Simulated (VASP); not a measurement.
Here is the system:

```
CELL_PARAMETERS angstrom
      3.69345     0.00000     0.00000
      0.00000     3.69345     0.00000
      0.00000     0.00000     3.69345
ATOMIC_POSITIONS crystal
  Cu 0.00000 0.50000 0.50000
  Cu 0.50000 0.00000 0.50000
  Cu 0.50000 0.50000 0.00000
  Au 0.00000 0.00000 0.00000
```

Computed with vdW-DF-cx, VASP's PBE PAW potentials (set 64) (plane waves; VASP). Settings: 520 eV cut-off, 8×8×8 Γ-centred mesh, first-order Methfessel-Paxton smearing of 0.10 eV, potentials Cu Au.

Q: Give the stress tensor in GPa (positive for a compressed cell).

A: 
```
5.43  0.00  0.00
0.00  5.43  0.00
0.00  0.00  5.43
```
The pressure is its mean diagonal, 5.43 GPa.

The compound is Cu3Au in the L1_2 structure. This cell is one point of a volume scan, at 0.97 of the reference volume.
